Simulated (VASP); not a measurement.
Level of theory: TPSS meta-GGA, VASP's PBE PAW potentials (set 64) (plane waves; VASP).

VASP ran on this input.

**POSCAR**
```
Li
1
   -1.6811385331     1.6811385331     1.6811385331
    1.6811385331    -1.6811385331     1.6811385331
    1.6811385331     1.6811385331    -1.6811385331
Li
1
Direct
  0.0000000000   0.0000000000   0.0000000000
```

File KPOINTS:
```
Automatic mesh
0
Gamma
15 15 15
0 0 0
```

### INCAR
```
SIGMA = 0.1   # width (eV)
EDIFF = 1E-7   # SCF stop (eV)
ISMEAR = 1   # Methfessel-Paxton
ISIF = 2
LASPH = .TRUE.
PREC = Accurate
LMIXTAU = .TRUE.
SYSTEM = Li
LREAL = .FALSE.   # projection in real space or not
ENCUT = 520   # plane-wave cut-off (eV)
METAGGA = TPSS
LWAVE = .FALSE.
LCHARG = .FALSE.
NELM = 100
ALGO = Normal
```

POTCAR, in this order: Li_sv (PBE.64 set). Program: vasp_std.

What VASP printed:

**OSZICAR**
```
       N       E                     dE             d eps       ncg     rms          rms(c)
DAV:   1     0.441884204417E+02    0.44188E+02   -0.15388E+06  1200   0.613E+06
DAV:   2     0.399907851163E+02   -0.41976E+01   -0.40109E+01  1200   0.329E+04
DAV:   3     0.117146241002E+01   -0.38819E+02   -0.38399E+02  2400   0.988E+02
DAV:   4    -0.175366919999E+01   -0.29251E+01   -0.27020E+01  2400   0.778E+02
DAV:   5    -0.226952830473E+01   -0.51586E+00   -0.50592E+00  1940   0.272E+03    0.173E+00
DAV:   6    -0.263038215371E+01   -0.36085E+00   -0.11355E+01  1800   0.354E+01    0.564E-01
DAV:   7    -0.265940311928E+01   -0.29021E-01   -0.29326E-01  1470   0.680E+00    0.492E-01
DAV:   8    -0.262287756354E+01    0.36526E-01   -0.35669E-02  1625   0.253E+00    0.814E-02
DAV:   9    -0.270265356263E+01   -0.79776E-01   -0.13115E-01  1640   0.335E+00    0.478E-01
DAV:  10    -0.265783351023E+01    0.44820E-01   -0.41045E-02  1200   0.232E+00    0.539E-01
DAV:  11    -0.264402346875E+01    0.13810E-01   -0.13157E-01  1250   0.396E+00    0.196E-01
DAV:  12    -0.264694832772E+01   -0.29249E-02   -0.47425E-03  1500   0.884E-01    0.197E-01
DAV:  13    -0.265303531124E+01   -0.60870E-02   -0.23585E-03  1225   0.575E-01    0.233E-01
DAV:  14    -0.264807599723E+01    0.49593E-02   -0.20387E-03  1230   0.737E-01    0.214E-01
DAV:  15    -0.263506738846E+01    0.13009E-01   -0.63556E-03  1200   0.129E+00    0.189E-01
DAV:  16    -0.264529046355E+01   -0.10223E-01   -0.32252E-03  1200   0.949E-01    0.186E-01
DAV:  17    -0.264577741623E+01   -0.48695E-03   -0.13594E-04  1230   0.162E-01    0.180E-01
DAV:  18    -0.264997868391E+01   -0.42013E-02   -0.10296E-03  1200   0.559E-01    0.181E-01
DAV:  19    -0.264907614533E+01    0.90254E-03   -0.55783E-05  1480   0.982E-02    0.185E-01
DAV:  20    -0.265344095218E+01   -0.43648E-02   -0.12433E-03  1350   0.522E-01    0.179E-01
DAV:  21    -0.265457570174E+01   -0.11347E-02   -0.42028E-04  1845   0.311E-01    0.161E-01
DAV:  22    -0.265998132662E+01   -0.54056E-02   -0.11020E-02  1670   0.165E+00    0.121E-01
DAV:  23    -0.266022240968E+01   -0.24108E-03   -0.14856E-02  1615   0.194E+00    0.851E-02
DAV:  24    -0.265967788589E+01    0.54452E-03   -0.10836E-03  1200   0.533E-01    0.163E-02
DAV:  25    -0.265977621288E+01   -0.98327E-04   -0.74768E-03  1320   0.111E+00    0.164E-02
DAV:  26    -0.265890643051E+01    0.86978E-03   -0.21370E-03  1835   0.724E-01    0.152E-02
DAV:  27    -0.266013336269E+01   -0.12269E-02   -0.77838E-03  1295   0.123E+00    0.285E-02
DAV:  28    -0.265984030447E+01    0.29306E-03   -0.76229E-04  1850   0.465E-01    0.703E-03
DAV:  29    -0.266002375192E+01   -0.18345E-03   -0.40069E-03  1305   0.873E-01    0.119E-02
DAV:  30    -0.265995133510E+01    0.72417E-04   -0.20232E-04  1375   0.241E-01    0.932E-03
DAV:  31    -0.266018683285E+01   -0.23550E-03   -0.46395E-04  1260   0.295E-01    0.142E-02
DAV:  32    -0.266015578890E+01    0.31044E-04   -0.23630E-05  1200   0.587E-02    0.105E-02
DAV:  33    -0.266017479806E+01   -0.19009E-04   -0.67208E-06  1355   0.428E-02    0.925E-03
DAV:  34    -0.266020683630E+01   -0.32038E-04   -0.79550E-05  1470   0.137E-01    0.751E-03
DAV:  35    -0.266020712370E+01   -0.28740E-06   -0.61236E-06  1265   0.446E-02    0.388E-03
DAV:  36    -0.266020564952E+01    0.14742E-05   -0.27007E-05  1590   0.845E-02    0.194E-03
DAV:  37    -0.266020646919E+01   -0.81967E-06   -0.40571E-06  1200   0.189E-02    0.453E-04
DAV:  38    -0.266020578815E+01    0.68104E-06   -0.87714E-07  1290   0.164E-02    0.813E-04
DAV:  39    -0.266020636219E+01   -0.57403E-06   -0.41266E-07  1280   0.907E-03    0.836E-04
DAV:  40    -0.266020663263E+01   -0.27044E-06   -0.43172E-07  1610   0.960E-03    0.765E-04
DAV:  41    -0.266020653738E+01    0.95243E-07   -0.17481E-07  1240   0.522E-03
   1 F= -.26602065E+01 E0= -.26601763E+01  d E =-.907192E-04
```

File OUTCAR:
```
------------------------ aborting loop because EDIFF is reached ----------------------------------------
  FORCE on cell =-STRESS in cart. coord.  units (eV):
  Direction    XX          YY          ZZ          XY          YZ          ZX
  --------------------------------------------------------------------------------------
  Total        0.0534411      0.0534411      0.0534411      0.0000000      0.0000000     -0.0000000
  in kB        4.5052145      4.5052145      4.5052145      0.0000000      0.0000000     -0.0000000
  external PRESSURE =       4.5052145 kB  Pullay stress =       0.0000000 kB
  volume of cell :       19.01
      direct lattice vectors                 reciprocal lattice vectors
    -1.681138533  1.681138533  1.681138533     0.000000000  0.297417488  0.297417488
     1.681138533 -1.681138533  1.681138533     0.297417488  0.000000000  0.297417488
     1.681138533  1.681138533 -1.681138533     0.297417488  0.297417488  0.000000000
 POSITION                                       TOTAL-FORCE (eV/Angst)
 -----------------------------------------------------------------------------------
      0.00000      0.00000      0.00000         0.000000     -0.000000      0.000000
 -----------------------------------------------------------------------------------
    total drift:                               -0.000000      0.000000      0.000000
  FREE ENERGIE OF THE ION-ELECTRON SYSTEM (eV)
  ---------------------------------------------------
  free  energy   TOTEN  =        -2.6602065374 eV

  energy  without entropy=       -2.6601158181  energy(sigma->0) =       -2.66017630
```
(Selected blocks of OUTCAR.)

The compound is Li in the bcc structure. This cell is one point of a volume scan, at 0.97 of the reference volume.
